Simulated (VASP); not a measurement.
# Ti4NO3 (a cell with a defect) in VASP: relaxation of cell and atoms with PBE

Aim: the relaxation of cell and atoms of Ti4NO3 (a cell with a defect) with PBE.

Program: VASP 6.6.1. These are calculated values, not measurements. Logs are shortened: lines on timing, memory, paths and dates and some standing lists are left out, and cuts for length are marked.

## 1. Starting point

The cell holds a defect, 8 atoms: a = 4.240 Å, b = 4.240 Å, c = 4.240 Å, α = 90.00°, β = 90.00°, γ = 90.00°.

The cell was built by a generator and needn't be a form met in nature.

## 2. Relaxation of cell and atoms, PBE

Input file INCAR:

```
SYSTEM = Ti4NO3
ALGO = Normal
EDIFF = 1E-7
EDIFFG = -0.01
ENCUT = 600
GGA = PE
IBRION = 2
ISIF = 3
ISMEAR = 1
KPAR = 4
LASPH = .TRUE.
LCHARG = .FALSE.
LREAL = .FALSE.
LWAVE = .FALSE.
NELM = 60
NSW = 60
PREC = Accurate
SIGMA = 0.2
```

Input file KPOINTS:

```
k-points
0
G
  10 10 10
  0 0 0
```

Input file POSCAR:

```
Ti4NO3
1.0
    4.2400000000      0.0000000000      0.0000000000
    0.0000000000      4.2400000000      0.0000000000
    0.0000000000      0.0000000000      4.2400000000
Ti N O
4 1 3
Direct
    0.0000000000      0.0000000000      0.0000000000
    0.0000000000      0.5000000000      0.5000000000
    0.5000000000      0.0000000000      0.5000000000
    0.5000000000      0.5000000000      0.0000000000
    0.5000000000      0.5000000000      0.5000000000
    0.5000000000      0.0000000000      0.0000000000
    0.0000000000      0.5000000000      0.0000000000
    0.0000000000      0.0000000000      0.5000000000
```

Potentials or basis: VASP PAW PBE potentials, release 64 (Ti_sv, N, O).

Launch:

```bash
> cat potpaw_PBE.64/Ti_sv/POTCAR potpaw_PBE.64/N/POTCAR potpaw_PBE.64/O/POTCAR > POTCAR
> mpirun -np 4 vasp_std > vasp.out
```

OUTCAR:

```text
SYSTEM = Ti4NO3
   EDIFF = 1E-7
   EDIFFG = -0.01
   ENCUT = 600
   GGA = PE
   IBRION = 2
   ISIF = 3
   ISMEAR = 1
   LASPH = .TRUE.
   LREAL = .FALSE.
   NELM = 60
   NSW = 60
   PREC = Accurate

 ion  position               nearest neighbor table
   1  0.000  0.000  0.000-   6 2.12   7 2.12   8 2.12   8 2.12   7 2.12   6 2.12
   2  0.000  0.500  0.500-   5 2.12   7 2.12   8 2.12   7 2.12   8 2.12   5 2.12
   3  0.500  0.000  0.500-   5 2.12   6 2.12   8 2.12   6 2.12   5 2.12   8 2.12
   4  0.500  0.500  0.000-   5 2.12   6 2.12   7 2.12   5 2.12   6 2.12   7 2.12
   5  0.500  0.500  0.500-   2 2.12   3 2.12   4 2.12   4 2.12   3 2.12   2 2.12
   6  0.500  0.000  0.000-   1 2.12   3 2.12   4 2.12   3 2.12   4 2.12   1 2.12
   7  0.000  0.500  0.000-   1 2.12   2 2.12   4 2.12   2 2.12   1 2.12   4 2.12
   8  0.000  0.000  0.500-   1 2.12   2 2.12   3 2.12   1 2.12   2 2.12   3 2.12

  LATTYP: Found a simple cubic cell.
 ALAT       =     4.2400000000

  Lattice vectors:

 A1 = (   4.2400000000,   0.0000000000,   0.0000000000)
 A2 = (   0.0000000000,   4.2400000000,   0.0000000000)
 A3 = (   0.0000000000,   0.0000000000,   4.2400000000)

Analysis of symmetry for initial positions (statically):
=====================================================================
 Subroutine PRICEL returns:
 Original cell was already a primitive cell.

 Routine SETGRP: Setting up the symmetry group for a
 simple cubic supercell.

 Subroutine GETGRP returns: Found 48 space group operations
 (whereof 48 operations were pure point group operations)
 out of a pool of 48 trial point group operations.

The static configuration has the point symmetry O_h .

Analysis of symmetry for dynamics (positions and initial velocities):
=====================================================================
 Subroutine PRICEL returns:
 Original cell was already a primitive cell.

 Routine SETGRP: Setting up the symmetry group for a
 simple cubic supercell.

 Subroutine GETGRP returns: Found 48 space group operations
 (whereof 48 operations were pure point group operations)
 out of a pool of 48 trial point group operations.

The dynamic configuration has the point symmetry O_h .

 Subroutine INISYM returns: Found 48 space group operations
 (whereof 48 operations are pure point group operations),
 and found     1 'primitive' translations

----------------------------------------------------------------------------------------

                                     Primitive cell

  volume of cell :      76.2250

  direct lattice vectors                    reciprocal lattice vectors
     4.240000000  0.000000000  0.000000000     0.235849057  0.000000000  0.000000000
     0.000000000  4.240000000  0.000000000     0.000000000  0.235849057  0.000000000
     0.000000000  0.000000000  4.240000000     0.000000000  0.000000000  0.235849057

  length of vectors
     4.240000000  4.240000000  4.240000000     0.235849057  0.235849057  0.235849057

  position of ions in fractional coordinates (direct lattice)
     0.000000000  0.000000000  0.000000000
     0.000000000  0.500000000  0.500000000
     0.500000000  0.000000000  0.500000000
     0.500000000  0.500000000  0.000000000
     0.500000000  0.500000000  0.500000000
     0.500000000  0.000000000  0.000000000
     0.000000000  0.500000000  0.000000000
     0.000000000  0.000000000  0.500000000

  ion indices of the primitive-cell ions
   primitive index   ion index
                 1           1
                 2           2
                 3           3
                 4           4
                 5           5
                 6           6
                 7           7
                 8           8

----------------------------------------------------------------------------------------

 KPOINTS: k-points

Automatic generation of k-mesh.
 Grid dimensions read from file:
 generate k-points for:   10   10   10

 Generating k-lattice:

  Cartesian coordinates                     Fractional coordinates (reciprocal lattice)
     0.023584906  0.000000000  0.000000000     0.100000000  0.000000000  0.000000000
     0.000000000  0.023584906  0.000000000     0.000000000  0.100000000  0.000000000
     0.000000000  0.000000000  0.023584906     0.000000000  0.000000000  0.100000000

  Length of vectors
     0.023584906  0.023584906  0.023584906

  Shift w.r.t. Gamma in fractional coordinates (k-lattice)
     0.000000000  0.000000000  0.000000000

 Subroutine IBZKPT returns following result:
 ===========================================

 Found     56 irreducible k-points:

 Following reciprocal coordinates:
            Coordinates               Weight
  0.000000  0.000000  0.000000      1.000000
  0.100000  0.000000  0.000000      6.000000
  0.200000  0.000000  0.000000      6.000000
  0.300000  0.000000  0.000000      6.000000
  0.400000  0.000000  0.000000      6.000000
  0.500000  0.000000  0.000000      3.000000
[... 16 lines left out ...]
  0.200000  0.100000  0.100000     24.000000
  0.300000  0.100000  0.100000     24.000000
 [... further k-points ...]
   k-points           NKPTS =     56   k-points in BZ     NKDIM =     56   number of bands    NBANDS=     42
   number of dos      NEDOS =    301   number of ions     NIONS =      8
   total plane-waves  NPLWV =  46656
   dimension x,y,z NGX =    36 NGY =   36 NGZ =   36
   dimension x,y,z NGXF=    72 NGYF=   72 NGZF=   72
   ions per type =               4   1   3
   NGX,Y,Z   is equivalent  to a cutoff of  14.12, 14.12, 14.12 a.u.
   NGXF,Y,Z  is equivalent  to a cutoff of  28.23, 28.23, 28.23 a.u.
 SYSTEM =  Ti4NO3
   PREC   = accura    normal or accurate (medium, high low for compatibility)
   ISTART =      0    job   : 0-new  1-cont  2-samecut
   ICHARG =      2    charge: 1-file 2-atom 10-const
   ISPIN  =      1    spin polarized calculation?
   LNONCOLLINEAR =      F non collinear calculations
   LSORBIT =      F    spin-orbit coupling
   LASPH  =      T    aspherical Exc in radial PAW
   ENCUT  =  600.0 eV  44.10 Ry    6.64 a.u.   8.47  8.47  8.47*2*pi/ulx,y,z
   NELM   =     60;   NELMIN=  2; NELMDL= -5     # of ELM steps
   EDIFF  = 0.1E-06   stopping-criterion for ELM
   LREAL  =      F    real-space projection
   EDIFFG = -.1E-01   stopping-criterion for IOM
   NSW    =     60    number of steps for IOM
   IBRION =      2    ionic relax: 0-MD 1-quasi-New 2-CG
   NFREE  =      1    steps in history (QN), initial steepest desc. (CG)
   ISIF   =      3    stress and relaxation
   ISYM   =      2    0-nonsym 1-usesym 2-fastsym
   POTIM  = 0.5000    time-step for ionic-motion
   TEBEG  =    0.0;   TEEND  =   0.0 temperature during run
   PSTRESS=    0.0 pullay stress
   NELECT =      71.0000    total number of electrons
   NUPDOWN=      -1.0000    fix difference up-down
   EMIN   =  10.00;   EMAX   =-10.00  energy-range for DOS
   EFERMI =   0.00;   METHOD = LEGACY
   ISMEAR =     1;   SIGMA  =   0.20  broadening in eV -4-tet -1-fermi 0-gaus
   EFERMI_NEDOS =   21; number of points for ismear=-14 and -15
   IALGO  =     38    algorithm
   IMIX   =      4    mixing-type and parameters
     AMIX     =   0.40;   BMIX     =  1.00
     AMIX_MAG =   1.60;   BMIX_MAG =  1.00
  volume/ion in A,a.u.               =       9.53        64.30
  Fermi-wavevector in a.u.,A,eV,Ry     =   1.598804  3.021301 34.778840  2.556173
  Thomas-Fermi vector in A             =   2.696196
   LORBIT       =      0    0 simple, 1 ext, 2 COOP (PROOUT), +10 PAW based schemes
   GGA     = PE    functional components
   LHFCALC =     F    Hartree Fock is set to
   AEXX    =    0.0000 exact exchange contribution
   IVDW    =     0    specifies the selected vdW correction
   LEPSILON=     F    determine dielectric tensor
   LRPA    =     F    only Hartree local field effects (RPA)
 conjugate gradient relaxation of ions
 non-spin polarized calculation
 Methfessel and Paxton  Order N= 1 SIGMA  =   0.20
  energy-cutoff  :      600.00
  volume of cell :       76.23
 maximum number of plane-waves:      2562
 NGX is ok and might be reduce to    36
   NGX = 17   NGY = 17   NGZ = 17

--------------------------------------- Ionic step        1  -------------------------------------------

 number of electron      71.0000010 magnetization

 Free energy of the ion-electron system (eV)
  ---------------------------------------------------
  ext. energy  EPLUGINS =         0.00000000
  ---------------------------------------------------
  free energy    TOTEN  =       -71.87960534 eV

  energy without entropy =      -71.87702412  energy(sigma->0) =      -71.87874493

------------------------ aborting loop because EDIFF is reached ----------------------------------------

  FORCE on cell =-STRESS in cart. coord.  units (eV):
  Direction    XX          YY          ZZ          XY          YZ          ZX
  --------------------------------------------------------------------------------------
  -------------------------------------------------------------------------------------
  Total        2.8532156      2.8532156      2.8532156      0.0000000      0.0000000     -0.0000000
  in kB       59.9718706     59.9718706     59.9718706      0.0000000      0.0000000     -0.0000000
  external PRESSURE =      59.9718706 kB  Pullay stress =       0.0000000 kB
[... 69 lines left out ...]
  energy  without entropy=      -71.8701631870  energy(sigma->0) =      -71.87214235

--------------------------------------- Ionic step        3  -------------------------------------------

 number of electron      71.0000015 magnetization

 Free energy of the ion-electron system (eV)
  ---------------------------------------------------
  ext. energy  EPLUGINS =         0.00000000
  ---------------------------------------------------
  free energy    TOTEN  =       -71.91381018 eV

  energy without entropy =      -71.91100878  energy(sigma->0) =      -71.91287638

 E-fermi :  11.7611     XC(G=0): -12.8205

 val. band max:       11.7294299426   @ k =   0.4000   0.3000   0.2000
 cond. band min:      11.7699161917   @ k =   0.5000   0.3000   0.0000
 fundamental gap:      0.0404862491
 Fermi energy:        11.7610568457

 k-point     1 :       0.0000    0.0000    0.0000
  band No.  band energies     occupation
      1     -46.3406      2.00000
      2     -46.2258      2.00000
      3     -46.1706      2.00000
      4     -46.1706      2.00000
      5     -22.8695      2.00000
      6     -22.8695      2.00000
[... 1069 lines left out ...]
     41      13.0400     -0.00000
     42      13.1852     -0.00000

 [... further k-points ...]

------------------------ aborting loop because EDIFF is reached ----------------------------------------

  FORCE on cell =-STRESS in cart. coord.  units (eV):
  Direction    XX          YY          ZZ          XY          YZ          ZX
  --------------------------------------------------------------------------------------
  -------------------------------------------------------------------------------------
  Total       -0.0157514     -0.0157514     -0.0157514      0.0000000      0.0000000     -0.0000000
  in kB       -0.3231177     -0.3231177     -0.3231177      0.0000000      0.0000000     -0.0000000
  external PRESSURE =      -0.3231177 kB  Pullay stress =       0.0000000 kB
[... 23 lines left out ...]
  FREE ENERGIE OF THE ION-ELECTRON SYSTEM (eV)
  ---------------------------------------------------
  free  energy   TOTEN  =       -71.9138101796 eV

  energy  without entropy=      -71.9110087829  energy(sigma->0) =      -71.91287638

 reached required accuracy - stopping structural energy minimisation
```

Wall time 2.6 min (4 MPI ranks of Intel Xeon Platinum 8488C (Sapphire Rapids), shared host); peak memory 0.33 GiB.

Results:

| Quantity | Value |
| --- | --- |
| Free energy | -71.9138 eV |
| Relaxed volume | 9.76 Å³/atom |
| Relaxed cell | a = 4.275 Å, b = 4.275 Å, c = 4.275 Å, α = 90.00°, β = 90.00°, γ = 90.00° |
| Space group after relaxing (to 0.05 Å) | Pm-3m (No. 221) |
| Energy gained by relaxing | 4.3 meV/atom |
| Ionic steps | 3 |
| Pressure after relaxing | 0.0 GPa |
| Band gap on the k mesh | none (metal or under the smearing width) |

The path:
```
step  energy change (eV)  largest force (eV/Å)  pressure (GPa)  volume (Å³)
   1              0.0000                0.0000            6.00        76.23
   2              0.0065                0.0000           -5.96        80.23
   3             -0.0342                0.0000           -0.03        78.10
```

Final structure:
```cif
data_structure
_symmetry_space_group_name_H-M 'P 1'
_symmetry_Int_Tables_number 1
_cell_length_a 4.2745
_cell_length_b 4.2745
_cell_length_c 4.2745
_cell_angle_alpha 90.000
_cell_angle_beta 90.000
_cell_angle_gamma 90.000
_cell_volume 78.10
loop_
_atom_site_label
_atom_site_type_symbol
_atom_site_fract_x
_atom_site_fract_y
_atom_site_fract_z
_atom_site_occupancy
Ti1 Ti 0.00000 0.00000 0.00000 1
Ti2 Ti 0.00000 0.50000 0.50000 1
Ti3 Ti 0.50000 0.00000 0.50000 1
Ti4 Ti 0.50000 0.50000 0.00000 1
N1 N 0.50000 0.50000 0.50000 1
O1 O 0.50000 0.00000 0.00000 1
O2 O 0.00000 0.50000 0.00000 1
O3 O 0.00000 0.00000 0.50000 1
```

Levels at points of the mesh, in eV from the Fermi level:
| k point | band 34 | band 35 | band 36 | band 37 | band 38 | band 39 |
| --- | --- | --- | --- | --- | --- | --- |
| (0.00, 0.00, 0.00) | -3.41 | -3.41 | -0.96 | -0.96 | -0.96 | 0.31 |
| (0.50, 0.00, 0.00) | -2.26 | -0.19 | -0.19 | 0.09 | 0.09 | 0.76 |
| (0.50, 0.50, 0.00) | 0.11 | 0.12 | 0.53 | 0.55 | 0.55 | 0.63 |
| (0.50, 0.50, 0.50) | 0.98 | 0.98 | 0.98 | 1.14 | 1.14 | 1.24 |

Caveat: an odd number of electrons without spin polarisation forces a metal; a magnetic or distorted state may lie lower; semilocal functionals often make such compounds metallic where correlation or magnetic order opens a gap, which also shifts bond lengths.
